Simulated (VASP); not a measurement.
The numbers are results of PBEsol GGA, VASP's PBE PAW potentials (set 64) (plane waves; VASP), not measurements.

VASP input:

**KPOINTS**
```
Automatic mesh
0
Gamma
  9 9 6
```

**POSCAR**
```
C
1.0
  2.4900124090   0.0000000000   0.0000000000
  0.0000000000   2.5151640495   0.0000000000
  0.0000000000   0.0000000000   3.5587341740
C
4
Cart
  0.0000000000   0.0000000000   3.5581496484
  1.2450062045   0.0000000000   0.8902680691
  1.2450062045   1.2575820248   1.7787825614
  0.0000000000   1.2575820248   2.6696351561
```

INCAR:
```
SYSTEM=C
PREC=Accurate; ENCUT=620; LREAL=.FALSE.
LASPH=.TRUE.
EDIFF=1E-6; NELM=100; ALGO=Normal
ISMEAR=0; SIGMA=0.05
GGA=PS
IBRION=2; NSW=30; ISIF=3
EDIFFG=-0.01
LWAVE=.FALSE.; LCHARG=.FALSE.
LATTICE_CONSTRAINTS=.FALSE. .FALSE. .TRUE.
```

POTCAR, in this order: C (PBE.64 set). Program: vasp_std.

Output of the run:

**OSZICAR**
```
       N       E                     dE             d eps       ncg     rms          rms(c)
DAV:   1     0.355671965990E+02    0.35567E+02   -0.97581E+03  2400   0.151E+03
DAV:   2    -0.374350784643E+02   -0.73002E+02   -0.67669E+02  3436   0.230E+02
DAV:   3    -0.398755753578E+02   -0.24405E+01   -0.24274E+01  3112   0.402E+01
DAV:   4    -0.398975556023E+02   -0.21980E-01   -0.21947E-01  3000   0.417E+00
DAV:   5    -0.398979089384E+02   -0.35334E-03   -0.35316E-03  3020   0.482E-01    0.805E+00
DAV:   6    -0.388626167070E+02    0.10353E+01   -0.68177E-01  2632   0.658E+00    0.475E+00
DAV:   7    -0.385024326816E+02    0.36018E+00   -0.77848E-01  2704   0.719E+00    0.989E-01
DAV:   8    -0.385031667926E+02   -0.73411E-03   -0.13737E-02  3004   0.101E+00    0.358E-02
DAV:   9    -0.385032037328E+02   -0.36940E-04   -0.10895E-04  2868   0.102E-01    0.233E-02
DAV:  10    -0.385032203778E+02   -0.16645E-04   -0.11593E-05  2912   0.361E-02    0.294E-03
DAV:  11    -0.385032200351E+02    0.34271E-06   -0.43950E-07  1988   0.570E-03
   1 F= -.38503220E+02 E0= -.38503220E+02  d E =-.385032E+02
```

### OUTCAR
```
------------------------ aborting loop because EDIFF is reached ----------------------------------------
  FORCE on cell =-STRESS in cart. coord.  units (eV):
  Direction    XX          YY          ZZ          XY          YZ          ZX
  --------------------------------------------------------------------------------------
  Total        1.5578212     -0.0898185      0.0012693      0.0000000      0.0000000      0.0000000
  in kB      111.9862781     -6.4567370      0.0912441      0.0000000      0.0000000      0.0000000
  external PRESSURE =      35.2069284 kB  Pullay stress =       0.0000000 kB
  volume of cell :       22.29
      direct lattice vectors                 reciprocal lattice vectors
     2.490012409  0.000000000  0.000000000     0.401604424  0.000000000  0.000000000
     0.000000000  2.515164050  0.000000000     0.000000000  0.397588380  0.000000000
     0.000000000  0.000000000  3.558734174     0.000000000  0.000000000  0.280998791
 POSITION                                       TOTAL-FORCE (eV/Angst)
 -----------------------------------------------------------------------------------
      0.00000      0.00000      3.55815        -0.000000      0.000000      0.000009
      1.24501      0.00000      0.89027         0.000000      0.000000     -0.000009
      1.24501      1.25758      1.77878        -0.000000     -0.000000      0.000009
      0.00000      1.25758      2.66964         0.000000     -0.000000     -0.000009
 -----------------------------------------------------------------------------------
    total drift:                                0.000000      0.000000      0.000000
  FREE ENERGIE OF THE ION-ELECTRON SYSTEM (eV)
  ---------------------------------------------------
  free  energy   TOTEN  =       -38.5032200351 eV

  energy  without entropy=      -38.5032200351  energy(sigma->0) =      -38.50322004

 reached required accuracy - stopping structural energy minimisation
```
(Selected blocks of OUTCAR.)

The compound is C in the diamond structure. This is a bulk cell without vacuum or surfaces that stands for a (001) film: its in-plane axes are held at strains of -1 % (x) and +0 % (y), and only the third axis may relax.
